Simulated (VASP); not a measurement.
# TeWSe in VASP: further runs

Runs on TeWSe. Level: PBE+D3(BJ). Tasks: single point.

Program: VASP 6.6.1. These are calculated values, not measurements. Logs are shortened: lines on timing, memory, paths and dates and some standing lists are left out, and cuts for length are marked.

## Step 1: The slab as given

The cell holds a slab with vacuum, 3 atoms: a = 3.286 Å, b = 3.286 Å, c = 32.000 Å, α = 90.00°, β = 90.00°, γ = 120.00°.

The cell was built by a generator and needn't be a form met in nature.

## Step 2: Single point, PBE+D3(BJ)

The input, INCAR:

```
PREC = Accurate
ENCUT = 520
EDIFF = 1E-6
ISMEAR = 0
SIGMA = 0.01
LREAL = F
LASPH = T
NELM = 60
ALGO = Fast
ISIF = 2
LWAVE = F
LCHARG = T
LDIPOL = T
IDIPOL = 3
DIPOL = 0.5 0.5 0.500
GGA = PE
IVDW = 12
LELF = T
LVHAR = T
LVACPOTAV = T
NBANDS = 20
```

The input, KPOINTS:

```
regular mesh
0
Gamma
  12 12 1
```

The input, POSCAR:

```
TeWSe
1.0
    3.2860000000      0.0000000000      0.0000000000
   -1.6430000000      2.8457594768      0.0000000000
    0.0000000000      0.0000000000     32.0000000000
W Se Te
1 1 1
Direct
    0.0000000000      0.0000000000      0.5032505134
    0.3333333333      0.6666666667      0.5538047332
    0.6666666667      0.3333333333      0.4428359832
```

Potentials or basis: VASP PAW PBE potentials, release 64 (W_sv, Se, Te).

Started as:

```
$ cat potpaw_PBE.64/W_sv/POTCAR potpaw_PBE.64/Se/POTCAR potpaw_PBE.64/Te/POTCAR > POTCAR
$ mpirun -np 1 vasp_std > vasp.out
```

OUTCAR:

```text
PREC = Accurate
   ENCUT = 520
   EDIFF = 1E-6
   ISMEAR = 0
   LREAL = F
   LASPH = T
   NELM = 60
   ISIF = 2
   GGA = PE
   IVDW = 12
 IVDW          = 12

 ion  position               nearest neighbor table
   1  0.000  0.000  0.503-   2 2.49   2 2.49   2 2.49   3 2.71   3 2.71   3 2.71
   2  0.333  0.667  0.554-   1 2.49   1 2.49   1 2.49
   3  0.667  0.333  0.443-   1 2.71   1 2.71   1 2.71

  LATTYP: Found a hexagonal cell.
 ALAT       =     3.2860000000
 C/A-ratio  =     9.7382836275

  Lattice vectors:

 A1 = (   3.2860000000,   0.0000000000,   0.0000000000)
 A2 = (  -1.6430000000,   2.8457594768,   0.0000000000)
 A3 = (   0.0000000000,   0.0000000000,  32.0000000000)

Analysis of symmetry for initial positions (statically):
=====================================================================
 Subroutine PRICEL returns:
 Original cell was already a primitive cell.

 Routine SETGRP: Setting up the symmetry group for a
 hexagonal supercell.

 Subroutine GETGRP returns: Found  6 space group operations
 (whereof  6 operations were pure point group operations)
 out of a pool of 24 trial point group operations.

The static configuration has the point symmetry C_3v.

Analysis of symmetry for dynamics (positions and initial velocities):
=====================================================================
 Subroutine PRICEL returns:
 Original cell was already a primitive cell.

 Routine SETGRP: Setting up the symmetry group for a
 hexagonal supercell.

 Subroutine GETGRP returns: Found  6 space group operations
 (whereof  6 operations were pure point group operations)
 out of a pool of 24 trial point group operations.

The dynamic configuration has the point symmetry C_3v.

 Subroutine INISYM returns: Found  6 space group operations
 (whereof  6 operations are pure point group operations),
 and found     1 'primitive' translations

----------------------------------------------------------------------------------------

                                     Primitive cell

  volume of cell :     299.2373

  direct lattice vectors                    reciprocal lattice vectors
     3.286000000  0.000000000  0.000000000     0.304321363  0.175700021  0.000000000
    -1.643000000  2.845759477  0.000000000     0.000000000  0.351400042  0.000000000
     0.000000000  0.000000000 32.000000000     0.000000000  0.000000000  0.031250000

  length of vectors
     3.286000000  3.286000000 32.000000000     0.351400042  0.351400042  0.031250000

  position of ions in fractional coordinates (direct lattice)
     0.000000000  0.000000000  0.503250513
     0.333333333  0.666666667  0.553804733
     0.666666667  0.333333333  0.442835983

  ion indices of the primitive-cell ions
   primitive index   ion index
                 1           1
                 2           2
                 3           3

----------------------------------------------------------------------------------------

 KPOINTS: regular mesh

Automatic generation of k-mesh.
 Grid dimensions read from file:
 generate k-points for:   12   12    1

 Generating k-lattice:

  Cartesian coordinates                     Fractional coordinates (reciprocal lattice)
     0.025360114  0.014641668  0.000000000     0.083333333  0.000000000  0.000000000
     0.000000000  0.029283337  0.000000000     0.000000000  0.083333333  0.000000000
     0.000000000  0.000000000  0.031250000     0.000000000  0.000000000  1.000000000

  Length of vectors
     0.029283337  0.029283337  0.031250000

  Shift w.r.t. Gamma in fractional coordinates (k-lattice)
     0.000000000  0.000000000  0.000000000

 Subroutine IBZKPT returns following result:
 ===========================================

 Found     19 irreducible k-points:

 Following reciprocal coordinates:
            Coordinates               Weight
  0.000000  0.000000  0.000000      1.000000
  0.083333  0.000000  0.000000      6.000000
  0.166667  0.000000  0.000000      6.000000
  0.250000  0.000000  0.000000      6.000000
  0.333333  0.000000  0.000000      6.000000
  0.416667  0.000000  0.000000      6.000000
[... 11 lines left out ...]
  0.333333  0.250000  0.000000     12.000000
  0.333333  0.333333  0.000000      2.000000
   k-points           NKPTS =     19   k-points in BZ     NKDIM =     19   number of bands    NBANDS=     20
   number of dos      NEDOS =    301   number of ions     NIONS =      3
   total plane-waves  NPLWV = 138240
   dimension x,y,z NGX =    24 NGY =   24 NGZ =  240
   dimension x,y,z NGXF=    48 NGYF=   48 NGZF=  480
   ions per type =               1   1   1
   NGX,Y,Z   is equivalent  to a cutoff of  12.14, 12.14, 12.47 a.u.
   NGXF,Y,Z  is equivalent  to a cutoff of  24.28, 24.28, 24.94 a.u.
 SYSTEM =  unknown system
   PREC   = accura    normal or accurate (medium, high low for compatibility)
   ISTART =      0    job   : 0-new  1-cont  2-samecut
   ICHARG =      2    charge: 1-file 2-atom 10-const
   ISPIN  =      1    spin polarized calculation?
   LNONCOLLINEAR =      F non collinear calculations
   LSORBIT =      F    spin-orbit coupling
   LASPH  =      T    aspherical Exc in radial PAW
   ENCUT  =  520.0 eV  38.22 Ry    6.18 a.u.   6.11  6.11 59.50*2*pi/ulx,y,z
   NELM   =     60;   NELMIN=  2; NELMDL= -5     # of ELM steps
   EDIFF  = 0.1E-05   stopping-criterion for ELM
   LREAL  =      F    real-space projection
   EDIFFG = 0.1E-04   stopping-criterion for IOM
   NSW    =      0    number of steps for IOM
   IBRION =     -1    ionic relax: 0-MD 1-quasi-New 2-CG
   NFREE  =      0    steps in history (QN), initial steepest desc. (CG)
   ISIF   =      2    stress and relaxation
   ISYM   =      2    0-nonsym 1-usesym 2-fastsym
   POTIM  = 0.5000    time-step for ionic-motion
   TEBEG  =    0.0;   TEEND  =   0.0 temperature during run
   PSTRESS=    0.0 pullay stress
   NELECT =      26.0000    total number of electrons
   NUPDOWN=      -1.0000    fix difference up-down
   EMIN   =  10.00;   EMAX   =-10.00  energy-range for DOS
   EFERMI =   0.00;   METHOD = LEGACY
   ISMEAR =     0;   SIGMA  =   0.01  broadening in eV -4-tet -1-fermi 0-gaus
   EFERMI_NEDOS =   21; number of points for ismear=-14 and -15
   IALGO  =     68    algorithm
   IMIX   =      4    mixing-type and parameters
     AMIX     =   0.40;   BMIX     =  1.00
     AMIX_MAG =   1.60;   BMIX_MAG =  1.00
  volume/ion in A,a.u.               =      99.75       673.12
  Fermi-wavevector in a.u.,A,eV,Ry     =   0.725094  1.370228  7.153408  0.525761
  Thomas-Fermi vector in A             =   1.815729
   LORBIT       =      0    0 simple, 1 ext, 2 COOP (PROOUT), +10 PAW based schemes
   GGA     = PE    functional components
   LHFCALC =     F    Hartree Fock is set to
   AEXX    =    0.0000 exact exchange contribution
   IVDW    =    12    specifies the selected vdW correction
   LEPSILON=     F    determine dielectric tensor
   LRPA    =     F    only Hartree local field effects (RPA)
 non-spin polarized calculation
 RMM-DIIS sequential band-by-band and
 Gauss-broadening in eV      SIGMA  =   0.01
  energy-cutoff  :      520.00
  volume of cell :      299.24
 maximum number of plane-waves:      8130
   NGX = 13   NGY = 13   NGZ =119

 number of electron      25.9999999 magnetization

 dipolmoment           0.000000      0.000000      0.029569 electrons x Angstroem

 Free energy of the ion-electron system (eV)
  ---------------------------------------------------
  ext. energy  EPLUGINS =         0.00000000
  ---------------------------------------------------
  free energy    TOTEN  =       -19.69689618 eV

  energy without entropy =      -19.69689618  energy(sigma->0) =      -19.69689618

 E-fermi :  -1.3808     XC(G=0):  -2.7199

 val. band max:       -1.4840549423   @ k =   0.3333   0.3333   0.0000
 cond. band min:      -1.2762093561   @ k =   0.2500   0.2500   0.0000
 fundamental gap:      0.2078455862
 Fermi energy:        -1.3808429969

 k-point     1 :       0.0000    0.0000    0.0000
  band No.  band energies     occupation
      1     -75.9614      2.00000
      2     -40.2278      2.00000
      3     -40.1315      2.00000
      4     -40.1315      2.00000
      5     -16.6993      2.00000
      6     -15.2952      2.00000
[... 12 lines left out ...]
     19       2.8000      0.00000
     20       3.0915      0.00000

 k-point     2 :       0.0833    0.0000    0.0000
  band No.  band energies     occupation
      1     -75.9607      2.00000
      2     -40.2247      2.00000
      3     -40.1476      2.00000
      4     -40.1353      2.00000
      5     -16.5919      2.00000
      6     -15.2120      2.00000
[... 12 lines left out ...]
     19       2.6565      0.00000
     20       2.7041      0.00000

 k-point     3 :       0.1667    0.0000    0.0000
  band No.  band energies     occupation
      1     -75.9587      2.00000
      2     -40.2163      2.00000
      3     -40.1911      2.00000
      4     -40.1456      2.00000
      5     -16.2896      2.00000
      6     -14.9605      2.00000
[... 12 lines left out ...]
     19       3.0501      0.00000
     20       3.1130      0.00000

 k-point     4 :       0.2500    0.0000    0.0000
  band No.  band energies     occupation
      1     -75.9561      2.00000
      2     -40.2510      2.00000
      3     -40.2040      2.00000
      4     -40.1596      2.00000
      5     -15.8581      2.00000
      6     -14.5331      2.00000
[... 314 lines left out ...]
 k-point    18 :       0.3333    0.2500    0.0000
  band No.  band energies     occupation
      1     -75.9498      2.00000
      2     -40.3253      2.00000
      3     -40.2575      2.00000
      4     -40.1763      2.00000
      5     -14.7629      2.00000
      6     -12.6659      2.00000
[... 12 lines left out ...]
     19       4.8749      0.00000
     20       5.4915      0.00000

 k-point    19 :       0.3333    0.3333    0.0000
  band No.  band energies     occupation
      1     -75.9495      2.00000
      2     -40.2998      2.00000
      3     -40.2928      2.00000
      4     -40.1748      2.00000
      5     -14.6936      2.00000
      6     -12.5113      2.00000
[... 12 lines left out ...]
     19       5.5118      0.00000
     20       5.9765      0.00000

------------------------ aborting loop because EDIFF is reached ----------------------------------------

 Edisp (eV)   -1.16323

 E8    (eV) :    -0.5681

  FORCE on cell =-STRESS in cart. coord.  units (eV):
  Direction    XX          YY          ZZ          XY          YZ          ZX
  --------------------------------------------------------------------------------------
  -------------------------------------------------------------------------------------
  Total       2.78976     2.78976     3.56219     0.00000    -0.00000     0.00000
  in kB      14.93697    14.93697    19.07270     0.00000    -0.00000     0.00000
  external pressure =       16.32 kB  Pullay stress =        0.00 kB

 VOLUME and BASIS-vectors are now :
 -----------------------------------------------------------------------------
  energy-cutoff  :      520.00
  volume of cell :      299.24
      direct lattice vectors                 reciprocal lattice vectors
     3.286000000  0.000000000  0.000000000     0.304321363  0.175700021  0.000000000
    -1.643000000  2.845759477  0.000000000     0.000000000  0.351400042  0.000000000
     0.000000000  0.000000000 32.000000000     0.000000000  0.000000000  0.031250000

 POSITION                                       TOTAL-FORCE (eV/Angst)
 -----------------------------------------------------------------------------------
      0.00000      0.00000     16.10402        -0.000000     -0.000000     -0.113351
     -0.00000      1.89717     17.72175        -0.000000      0.000000      1.068489
      1.64300      0.94859     14.17075         0.000000     -0.000000     -0.955138
 -----------------------------------------------------------------------------------
    total drift:                                0.000000     -0.000000     -0.000556

  FREE ENERGIE OF THE ION-ELECTRON SYSTEM (eV)
  ---------------------------------------------------
  free  energy   TOTEN  =       -20.8601218698 eV

  energy  without entropy=      -20.8601218698  energy(sigma->0) =      -20.86012187

 vacuum level on the upper side and lower side of the slab         2.986         2.414
```

Wall time 1.9 min (1 thread of AMD EPYC 9R45 (Zen 5), shared host); peak memory 0.43 GiB.

What came out:

```
Free energy                            : -20.8601 eV
Largest force                          : 1.068 eV/Å
Band gap on the k mesh                 : 0.21 eV, indirect (least direct gap 0.40 eV)
Dispersion energy per atom             : -0.388 eV
Ionisation potential of the upper face : 4.47 eV
```

Forces in eV/Å, atoms in the order of the input:
```
W    0.000  0.000 -0.113
Se   0.000  0.000  1.068
Te   0.000  0.000 -0.955
```

Levels at points of the mesh, in eV from the valence-band top:
```csv
k point,band 10,band 11,band 12,band 13,band 14,band 15,band 16,band 17
"(0.00, 0.00, 0.00)",-3.10,-1.24,-0.56,-0.56,1.35,1.35,3.12,3.96
"(0.50, 0.00, 0.00)",-3.49,-2.99,-2.14,-0.83,1.60,1.74,3.15,3.78
```

Caveat: spin-orbit coupling is left out, which moves the levels of the heavy elements.

(Part 1 of 2 ends here.)
